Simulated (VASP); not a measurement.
Level of theory: PBE GGA, VASP's PBE PAW potentials (set 64) (plane waves; VASP 6.6.1).

A VASP calculation is set up with these files.

### INCAR
```
SYSTEM = Co36H less a layer
PREC = Normal
ENCUT = 400
EDIFF = 1E-5
NELM = 100
ALGO = Fast
LREAL = Auto
LASPH = .TRUE.
ISMEAR = 1
SIGMA = 0.1
GGA = PE
LMAXMIX = 4
ISPIN = 2
MAGMOM = 1.7 1.7 1.7 1.7 1.7 1.7 1.7 1.7 1.7 1.7 1.7 1.7 1.7 1.7 1.7 1.7 1.7 1.7 1.7 1.7 1.7 1.7 1.7 1.7 1.7 1.7 1.7 0.0
LORBIT = 10
LWAVE = .FALSE.
LCHARG = .FALSE.
NELMIN = 4
ISYM = 0
IBRION = 2
ISIF = 2
NSW = 60
EDIFFG = -0.03
```

File POSCAR:
```
Co36H less a layer
1
    7.4768003213    -0.0000000000     0.0000000000
    3.7383996642     6.4750988517     0.0000000000
    0.0000000000     0.0000000000    19.8989827693
Co H
27 1
Direct
  0.0000000000   0.0000000000   0.4493910000
  0.3333330000   0.0000000000   0.4493910000
  0.6666670000   0.0000000000   0.4493910000
  0.0000000000   0.3333330000   0.4493910000
  0.3333330000   0.3333330000   0.4493910000
  0.6666670000   0.3333330000   0.4493910000
  0.0000000000   0.6666670000   0.4493910000
  0.3333330000   0.6666670000   0.4493910000
  0.6666670000   0.6666670000   0.4493910000
 -0.1111110000   0.2222220000   0.5506090000
  0.2222220000   0.2222220000   0.5506090000
  0.5555560000   0.2222220000   0.5506090000
 -0.1111110000   0.5555560000   0.5506090000
  0.2222220000   0.5555560000   0.5506090000
  0.5555560000   0.5555560000   0.5506090000
 -0.1111110000   0.8888890000   0.5506090000
  0.2222220000   0.8888890000   0.5506090000
  0.5555560000   0.8888890000   0.5506090000
  0.0000000000   0.0000000000   0.6518280000
  0.3333330000   0.0000000000   0.6518280000
  0.6666670000   0.0000000000   0.6518280000
  0.0000000000   0.3333330000   0.6518280000
  0.3333330000   0.3333330000   0.6518280000
  0.6666670000   0.3333330000   0.6518280000
  0.0000000000   0.6666670000   0.6518280000
  0.3333330000   0.6666670000   0.6518280000
  0.6666670000   0.6666670000   0.6518280000
  0.4444440000   0.4444440000   0.7002440000
```

File KPOINTS:
```
kpoints
0
Monkhorst-Pack
 2 2 1
```

POTCAR, in this order: Co H (PBE.64 set). Program: vasp_std.

Output

### OSZICAR
```
...
RMM:  10    -0.180706881132E+03    0.11341E-02   -0.32339E-03  4078   0.228E-01    0.644E-01
RMM:  11    -0.180705872496E+03    0.10086E-02   -0.21542E-03  4064   0.200E-01    0.282E-01
RMM:  12    -0.180707480299E+03   -0.16078E-02   -0.53986E-04  4066   0.948E-02    0.209E-01
RMM:  13    -0.180707834193E+03   -0.35389E-03   -0.26015E-04  4057   0.681E-02    0.760E-02
RMM:  14    -0.180710194600E+03   -0.23604E-02   -0.94348E-05  4051   0.326E-02    0.538E-02
RMM:  15    -0.180710643064E+03   -0.44846E-03   -0.37755E-05  3241   0.236E-02    0.469E-02
RMM:  16    -0.180712190511E+03   -0.15474E-02   -0.35521E-05  2784   0.205E-02    0.519E-02
RMM:  17    -0.180712960686E+03   -0.77017E-03   -0.19262E-05  2502   0.179E-02    0.216E-02
RMM:  18    -0.180714165879E+03   -0.12052E-02   -0.13772E-05  2473   0.118E-02    0.364E-02
RMM:  19    -0.180714684561E+03   -0.51868E-03   -0.81575E-06  2334   0.114E-02    0.143E-02
RMM:  20    -0.180715849446E+03   -0.11649E-02   -0.94287E-06  2402   0.789E-03    0.226E-02
RMM:  21    -0.180716283879E+03   -0.43443E-03   -0.52226E-06  2307   0.841E-03    0.114E-02
RMM:  22    -0.180716909976E+03   -0.62610E-03   -0.69269E-06  2353   0.636E-03    0.192E-02
RMM:  23    -0.180717235083E+03   -0.32511E-03   -0.51527E-06  2338   0.659E-03    0.615E-03
RMM:  24    -0.180717384783E+03   -0.14970E-03   -0.27046E-06  2299   0.450E-03    0.919E-03
RMM:  25    -0.180717466638E+03   -0.81855E-04   -0.20443E-06  2284   0.457E-03    0.234E-03
RMM:  26    -0.180717493837E+03   -0.27199E-04   -0.84068E-07  2055   0.294E-03    0.391E-03
RMM:  27    -0.180717496918E+03   -0.30813E-05   -0.24412E-07  1704   0.210E-03
   3 F= -.18071750E+03 E0= -.18072308E+03  d E =-.797366E-01  mag=    47.0571
       N       E                     dE             d eps       ncg     rms          rms(c)
DAV:   1    -0.180716903434E+03    0.59040E-03   -0.22343E-01  4118   0.107E+00    0.245E-01
RMM:   2    -0.180720176629E+03   -0.32732E-02   -0.56810E-03  4086   0.326E-01    0.851E-01
RMM:   3    -0.180717753704E+03    0.24229E-02   -0.40313E-03  4068   0.284E-01    0.299E-01
RMM:   4    -0.180717863728E+03   -0.11002E-03   -0.73883E-04  4092   0.119E-01    0.280E-01
RMM:   5    -0.180717584620E+03    0.27911E-03   -0.30205E-04  4067   0.775E-02    0.441E-02
RMM:   6    -0.180717584479E+03    0.14168E-06   -0.11886E-04  4273   0.351E-02    0.823E-02
RMM:   7    -0.180717509952E+03    0.74527E-04   -0.32563E-05  3141   0.230E-02    0.293E-02
RMM:   8    -0.180717486701E+03    0.23250E-04   -0.37244E-05  3227   0.242E-02    0.784E-02
RMM:   9    -0.180717444774E+03    0.41927E-04   -0.28992E-05  2786   0.249E-02    0.250E-02
RMM:  10    -0.180717456274E+03   -0.11499E-04   -0.96752E-06  2201   0.125E-02    0.336E-02
RMM:  11    -0.180717469238E+03   -0.12964E-04   -0.48949E-06  2166   0.104E-02    0.721E-03
RMM:  12    -0.180717481394E+03   -0.12156E-04   -0.95554E-07  2136   0.369E-03    0.964E-03
RMM:  13    -0.180717508233E+03   -0.26839E-04   -0.64826E-07  2127   0.314E-03    0.165E-03
RMM:  14    -0.180717534875E+03   -0.26642E-04   -0.16335E-07   788   0.154E-03    0.294E-03
RMM:  15    -0.180717553635E+03   -0.18760E-04   -0.12138E-07   913   0.151E-03    0.142E-03
RMM:  16    -0.180717580457E+03   -0.26822E-04   -0.20937E-07   987   0.171E-03    0.217E-03
RMM:  17    -0.180717600364E+03   -0.19907E-04   -0.12827E-07   820   0.160E-03    0.797E-04
RMM:  18    -0.180717614661E+03   -0.14297E-04   -0.77208E-08   720   0.150E-03    0.137E-03
RMM:  19    -0.180717631823E+03   -0.17161E-04   -0.13483E-07   726   0.150E-03    0.627E-04
RMM:  20    -0.180717645564E+03   -0.13741E-04   -0.90863E-08   739   0.148E-03    0.818E-04
RMM:  21    -0.180717654140E+03   -0.85762E-05   -0.69457E-08   570   0.138E-03
   4 F= -.18071765E+03 E0= -.18072328E+03  d E =-.798939E-01  mag=    47.0600
       N       E                     dE             d eps       ncg     rms          rms(c)
DAV:   1    -0.180712015121E+03    0.56304E-02   -0.41503E+00  4063   0.467E+00    0.110E+00
RMM:   2    -0.180796592451E+03   -0.84577E-01   -0.13263E-01  4074   0.158E+00    0.465E+00
RMM:   3    -0.180728028819E+03    0.68564E-01   -0.85707E-02  4068   0.132E+00    0.123E+00
RMM:   4    -0.180733106340E+03   -0.50775E-02   -0.15672E-02  4083   0.529E-01    0.133E+00
RMM:   5    -0.180726621996E+03    0.64843E-02   -0.72990E-03  4068   0.394E-01    0.220E-01
RMM:   6    -0.180727165027E+03   -0.54303E-03   -0.24906E-03  4689   0.165E-01    0.346E-01
RMM:   7    -0.180726550012E+03    0.61501E-03   -0.65897E-04  4079   0.105E-01    0.174E-01
RMM:   8    -0.180726610209E+03   -0.60197E-04   -0.52458E-04  4060   0.921E-02    0.255E-01
RMM:   9    -0.180726293247E+03    0.31696E-03   -0.42738E-04  4067   0.858E-02    0.214E-01
RMM:  10    -0.180726128432E+03    0.16482E-03   -0.21309E-04  4056   0.645E-02    0.746E-02
RMM:  11    -0.180726226942E+03   -0.98511E-04   -0.41255E-05  3534   0.267E-02    0.526E-02
RMM:  12    -0.180726246361E+03   -0.19419E-04   -0.18927E-05  2340   0.185E-02    0.280E-02
RMM:  13    -0.180726341602E+03   -0.95241E-04   -0.75156E-06  2280   0.113E-02    0.125E-02
RMM:  14    -0.180726369127E+03   -0.27525E-04   -0.27949E-06  2193   0.673E-03    0.879E-03
RMM:  15    -0.180726486176E+03   -0.11705E-03   -0.26506E-06  2242   0.531E-03    0.981E-03
RMM:  16    -0.180726527964E+03   -0.41788E-04   -0.12732E-06  2201   0.436E-03    0.439E-03
RMM:  17    -0.180726622697E+03   -0.94732E-04   -0.98031E-07  2191   0.273E-03    0.299E-03
RMM:  18    -0.180726653296E+03   -0.30600E-04   -0.36372E-07  1866   0.216E-03    0.449E-03
RMM:  19    -0.180726723129E+03   -0.69833E-04   -0.49669E-07  1764   0.202E-03    0.247E-03
RMM:  20    -0.180726751589E+03   -0.28460E-04   -0.14973E-07  1010   0.162E-03    0.191E-03
RMM:  21    -0.180726811526E+03   -0.59937E-04   -0.42370E-07  1275   0.177E-03    0.161E-03
RMM:  22    -0.180726835570E+03   -0.24044E-04   -0.14016E-07   904   0.160E-03    0.175E-03
RMM:  23    -0.180726882888E+03   -0.47318E-04   -0.57653E-07  1690   0.207E-03    0.132E-03
RMM:  24    -0.180726896975E+03   -0.14087E-04   -0.10408E-07   815   0.144E-03    0.109E-03
RMM:  25    -0.180726925828E+03   -0.28853E-04   -0.35418E-07  1130   0.171E-03    0.650E-04
RMM:  26    -0.180726942760E+03   -0.16932E-04   -0.23988E-07  1058   0.170E-03    0.806E-04
RMM:  27    -0.180726950249E+03   -0.74885E-05   -0.12923E-07   876   0.147E-03
   5 F= -.18072695E+03 E0= -.18073240E+03  d E =-.929611E-02  mag=    47.0431
       N       E                     dE             d eps       ncg     rms          rms(c)
DAV:   1    -0.180726365215E+03    0.57755E-03   -0.31502E-01  4068   0.129E+00    0.303E-01
RMM:   2    -0.180732674358E+03   -0.63091E-02   -0.99661E-03  4070   0.434E-01    0.127E+00
RMM:   3    -0.180727516610E+03    0.51577E-02   -0.65137E-03  4064   0.362E-01    0.344E-01
RMM:   4    -0.180727939502E+03   -0.42289E-03   -0.11870E-03  4083   0.146E-01    0.364E-01
RMM:   5    -0.180727446776E+03    0.49273E-03   -0.55106E-04  4062   0.108E-01    0.616E-02
RMM:   6    -0.180727491206E+03   -0.44430E-04   -0.18728E-04  4607   0.451E-02    0.924E-02
RMM:   7    -0.180727442466E+03    0.48740E-04   -0.49375E-05  3537   0.287E-02    0.505E-02
RMM:   8    -0.180727443663E+03   -0.11971E-05   -0.41111E-05  3461   0.263E-02
   6 F= -.18072744E+03 E0= -.18073284E+03  d E =-.978952E-02  mag=    47.0398
       N       E                     dE             d eps       ncg     rms          rms(c)
DAV:   1    -0.180727114897E+03    0.32757E-03   -0.29741E-01  4058   0.126E+00    0.280E-01
RMM:   2    -0.180731181364E+03   -0.40665E-02   -0.65391E-03  4074   0.370E-01    0.903E-01
RMM:   3    -0.180728869605E+03    0.23118E-02   -0.44766E-03  4068   0.294E-01    0.460E-01
RMM:   4    -0.180728833332E+03    0.36274E-04   -0.12220E-03  4071   0.154E-01    0.361E-01
RMM:   5    -0.180728269414E+03    0.56392E-03   -0.50186E-04  4060   0.104E-01    0.673E-02
RMM:   6    -0.180728299474E+03   -0.30060E-04   -0.16362E-04  4605   0.416E-02    0.565E-02
RMM:   7    -0.180728302839E+03   -0.33650E-05   -0.29850E-05  3193   0.211E-02
   7 F= -.18072830E+03 E0= -.18073369E+03  d E =-.859177E-03  mag=    47.0385
```

OUTCAR:
```
------------------------ aborting loop because EDIFF is reached ----------------------------------------
  FORCE on cell =-STRESS in cart. coord.  units (eV):
  Direction    XX          YY          ZZ          XY          YZ          ZX
  --------------------------------------------------------------------------------------
  Total      -11.5076571    -11.5282409     -0.9771714      0.0178345     -0.0021706     -0.0037627
  in kB      -19.1383474    -19.1725802     -1.6251307      0.0296605     -0.0036099     -0.0062578
  external PRESSURE =     -13.3120194 kB  Pullay stress =       0.0000000 kB
  volume of cell :      963.37
      direct lattice vectors                 reciprocal lattice vectors
     7.476800321  0.000000000  0.000000000     0.133747052 -0.077218888  0.000000000
     3.738399664  6.475098852  0.000000000     0.000000000  0.154437797  0.000000000
     0.000000000  0.000000000 19.898982769     0.000000000  0.000000000  0.050253825
 POSITION                                       TOTAL-FORCE (eV/Angst)
 -----------------------------------------------------------------------------------
     11.21447      6.47468      8.97503         0.003798      0.002195     -0.006045
      2.49178      0.00019      8.97841        -0.001651      0.002283     -0.004386
      4.98508      0.00112      8.97808        -0.007322      0.007548     -0.008020
      1.24605      2.15786      8.97841         0.001149     -0.002575     -0.004386
      3.73757      2.15789      8.99037         0.003252      0.001871      0.013105
      6.23174      2.15623      8.98753         0.008477     -0.002313      0.002132
      2.49350      4.31665      8.97808         0.002872     -0.010111     -0.008021
      4.98322      4.31873      8.98753         0.002241      0.008497      0.002133
      7.47610      4.31633      8.97976        -0.000657     -0.000378     -0.010385
      7.47373      1.43949     10.95445         0.003141      0.007083     -0.006325
      2.49490      1.44043     10.95717         0.004064      0.002346     -0.001056
      4.98436      1.43937     10.96185         0.002245     -0.002369      0.012293
      8.72451      3.59490     10.95337        -0.001386     -0.001990     -0.003210
      3.73871      3.59690     10.96184        -0.000929      0.003130      0.012294
      6.22897      3.59630     10.95948        -0.012090     -0.006979      0.010511
      9.97181      5.75723     10.95179        -0.006217     -0.003590     -0.020574
      4.98350      5.75269     10.95445         0.007705     -0.000822     -0.006323
      7.47553      5.75820     10.95337        -0.002417     -0.000204     -0.003209
      0.00250      0.00144     12.92027        -0.014886     -0.008598     -0.000147
      2.48898      0.00207     12.92392         0.004781     -0.002835      0.001184
      8.72392      6.47012     12.92393        -0.001101     -0.006050      0.002842
      1.24628      2.15448     12.92392        -0.000062      0.005563      0.001183
      3.73285      2.15516     12.95509        -0.011945     -0.006892      0.016242
      6.23799      2.15332     12.95436         0.014725     -0.006202      0.009314
      9.96524      4.32008     12.92392        -0.005788      0.002068      0.002842
      4.98382      4.32560     12.95436         0.001987      0.015850      0.009318
      7.48000      4.31858     12.92055         0.002470      0.001423      0.005206
      4.98499      2.87808     13.92013         0.003544      0.002052     -0.018508
 -----------------------------------------------------------------------------------
    total drift:                                0.016842      0.009731      0.071387
  FREE ENERGIE OF THE ION-ELECTRON SYSTEM (eV)
  ---------------------------------------------------
  free  energy   TOTEN  =      -180.7283028395 eV

  energy  without entropy=     -180.7444575526  energy(sigma->0) =     -180.73368774

 total charge

# of ion       s       p       d       tot
------------------------------------------
    1        0.485   0.407   7.236   8.128
    2        0.485   0.407   7.234   8.126
    3        0.484   0.408   7.232   8.124
    4        0.485   0.407   7.234   8.126
    5        0.484   0.411   7.233   8.128
    6        0.484   0.410   7.235   8.129
    7        0.484   0.408   7.232   8.124
    8        0.484   0.410   7.235   8.129
    9        0.484   0.407   7.232   8.123
   10        0.496   0.541   7.266   8.303
   11        0.496   0.541   7.266   8.303
   12        0.498   0.536   7.262   8.296
   13        0.494   0.541   7.266   8.301
   14        0.498   0.536   7.262   8.296
   15        0.497   0.536   7.260   8.294
   16        0.495   0.542   7.267   8.303
   17        0.496   0.541   7.266   8.303
   18        0.494   0.541   7.266   8.301
   19        0.489   0.417   7.229   8.135
   20        0.488   0.416   7.227   8.131
   21        0.486   0.411   7.229   8.126
   22        0.488   0.416   7.227   8.131
   23        0.471   0.457   7.256   8.185
   24        0.471   0.457   7.257   8.186
   25        0.486   0.411   7.229   8.126
   26        0.471   0.457   7.257   8.186
   27        0.486   0.411   7.228   8.126
   28        0.525   0.020   0.000   0.546
--------------------------------------------------
tot         13.686  12.407 195.623 221.716

 magnetization (x)

# of ion       s       p       d       tot
------------------------------------------
    1       -0.009  -0.039   1.817   1.768
    2       -0.009  -0.039   1.819   1.770
    3       -0.010  -0.038   1.828   1.780
    4       -0.009  -0.039   1.819   1.770
    5       -0.010  -0.037   1.814   1.767
    6       -0.010  -0.037   1.813   1.766
    7       -0.010  -0.038   1.828   1.780
    8       -0.010  -0.037   1.813   1.766
    9       -0.010  -0.038   1.829   1.781
   10       -0.011  -0.048   1.782   1.724
   11       -0.011  -0.048   1.782   1.723
   12       -0.009  -0.048   1.819   1.762
   13       -0.013  -0.047   1.795   1.735
   14       -0.009  -0.048   1.819   1.762
   15       -0.009  -0.048   1.820   1.764
   16       -0.013  -0.047   1.794   1.734
   17       -0.011  -0.048   1.782   1.724
   18       -0.013  -0.047   1.795   1.735
   19       -0.008  -0.038   1.840   1.794
   20       -0.008  -0.038   1.843   1.797
   21       -0.009  -0.037   1.852   1.806
...
```
(Selected blocks of OUTCAR.)

### CONTCAR
```
Co36H less a layer
   1.00000000000000
     7.4768003212999998    0.0000000000000000    0.0000000000000000
     3.7383996642000001    6.4750988517000003    0.0000000000000000
     0.0000000000000000    0.0000000000000000   19.8989827693000016
  Co              H
    27     1
Direct
     0.9999347240216661    0.9999345574465454    0.4510298367661989
     0.3332544560114743    0.0000287818149802    0.4511993419914448
     0.6666532067828647    0.0001722789248899    0.4511828829942743
     0.0000288732545439    0.3332544350909614    0.4511992172188244
     0.3332591605387785    0.3332593121287200    0.4518005972129389
     0.6669752592940407    0.3330037239453191    0.4516578478162440
     0.0001724024914236    0.6666531602821955    0.4511827613222801
     0.3330036290783837    0.6669752966816418    0.4516578047705101
     0.6666045501230501    0.6666045932936440    0.4512672767190364
     0.8884328158989205    0.2223120697423017    0.5505030814343213
     0.2224574108592794    0.2224574810391944    0.5506398887005999
     0.5554972679219977    0.2222929888120738    0.5508746789884450
     0.8892830056447594    0.5551890350919859    0.5504485065231077
     0.2222929630573106    0.5554972790195531    0.5508745416583817
     0.5554042249319607    0.5554042132609590    0.5507558566254542
     0.8891339053676887    0.8891340030001493    0.5503691617862538
     0.2223120084436015    0.8884328616908345    0.5505030975636809
     0.5551890379104990    0.8892830591485313    0.5504486500592475
     0.0002228568315308    0.0002230520918473    0.6492930277476388
     0.3327338343648246    0.0003198793296537    0.6494765029191765
     0.6671833056494573    0.9992304644032857    0.6494768184899099
     0.0003198088935572    0.3327337989498239    0.6494764496647425
     0.3328387446090330    0.3328386365516995    0.6510429060802255
     0.6680356817873120    0.3325539332854827    0.6510061063632437
     0.9992304019296309    0.6671833389009442    0.6494766088404095
     0.3325540079334928    0.6680356403370460    0.6510059667161586
     0.6669520139549964    0.6669520209637442    0.6493069711719881
     0.4444854424139311    0.4444851047720012    0.6995396118552776
```

File OUTCAR:
```
 val. band max:       -0.2454180682   @ k =  -0.2500   0.2500   0.0000

 cond. band min:      -0.1936633645   @ k =  -0.2500   0.0000   0.0000


 Fermi energy:        -0.1950636461

 spin component 1

 k-point     1 :       0.2500    0.2500    0.0000
  band No.  band energies     occupation
      1      -8.3114      1.00000
      2      -6.9579      1.00000
      3      -6.5286      1.00000
      4      -6.0123      1.00000
      5      -5.9383      1.00000
      6      -5.7143      1.00000
      7      -5.2497      1.00000
      8      -5.2429      1.00000
      9      -5.2174      1.00000
     10      -5.1904      1.00000
     11      -5.0242      1.00000
     12      -4.9690      1.00000
     13      -4.8869      1.00000
     14      -4.8776      1.00000
     15      -4.8379      1.00000
     16      -4.7287      1.00000
     17      -4.6149      1.00000
     18      -4.5663      1.00000
     19      -4.5629      1.00000
     20      -4.4955      1.00000
     21      -4.4853      1.00000
     22      -4.4177      1.00000
     23      -4.3657      1.00000
     24      -4.3599      1.00000
     25      -4.3433      1.00000
     26      -4.2962      1.00000
     27      -4.1398      1.00000
     28      -4.1366      1.00000
     29      -4.0700      1.00000
     30      -3.9328      1.00000
     31      -3.8939      1.00000
     32      -3.8593      1.00000
     33      -3.8207      1.00000
     34      -3.7998      1.00000
     35      -3.7789      1.00000
     36      -3.7775      1.00000
     37      -3.7491      1.00000
     38      -3.7354      1.00000
     39      -3.7245      1.00000
     40      -3.7114      1.00000
     41      -3.7078      1.00000
     42      -3.7059      1.00000
     43      -3.6398      1.00000
     44      -3.5554      1.00000
     45      -3.3801      1.00000
     46      -3.3449      1.00000
     47      -3.2052      1.00000
     48      -3.1980      1.00000
     49      -3.1824      1.00000
...
```

The cell holds a wide vacuum, so values per volume refer to the whole cell.

The cell is a thin slab with vacuum, built from Co (hcp): three Co layers with an H adatom in an fcc hollow site of the close-packed face, one end point of a hop between hollow sites.
